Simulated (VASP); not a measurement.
Data:

```
Sn
1.0
    0.00000     3.26651     3.25270
    3.25905     0.00000     3.25270
    3.25905     3.26651     0.00000
Sn
2
Direct
  0.00000   0.00000   0.00000
  0.23661   0.26339   0.26339
```

All values below come from PBE GGA, VASP's PBE PAW potentials (set 64) (plane waves; VASP). Numerical set-up: 400 eV cut-off, 6×6×6 Γ-centred mesh, Gaussian smearing of 0.050 eV, potentials Sn_d.

### Question
Give the force on each atom (eV/Å).

### Answer

```csv
atom,Fx,Fy,Fz
Sn1,0.665,0.000,0.000
Sn2,-0.665,0.000,0.000
```

### Question
Give the stress tensor in GPa (positive for a compressed cell).

### Answer

```
 2.56   0.00   0.00
 0.00   2.70  -1.93
 0.00  -1.93   2.83
```
The pressure is its mean diagonal, 2.70 GPa.

The compound is Sn in the diamond structure, grey tin, stable below 13 °C. The cell was not relaxed at this level, atoms are displaced from their ideal sites.
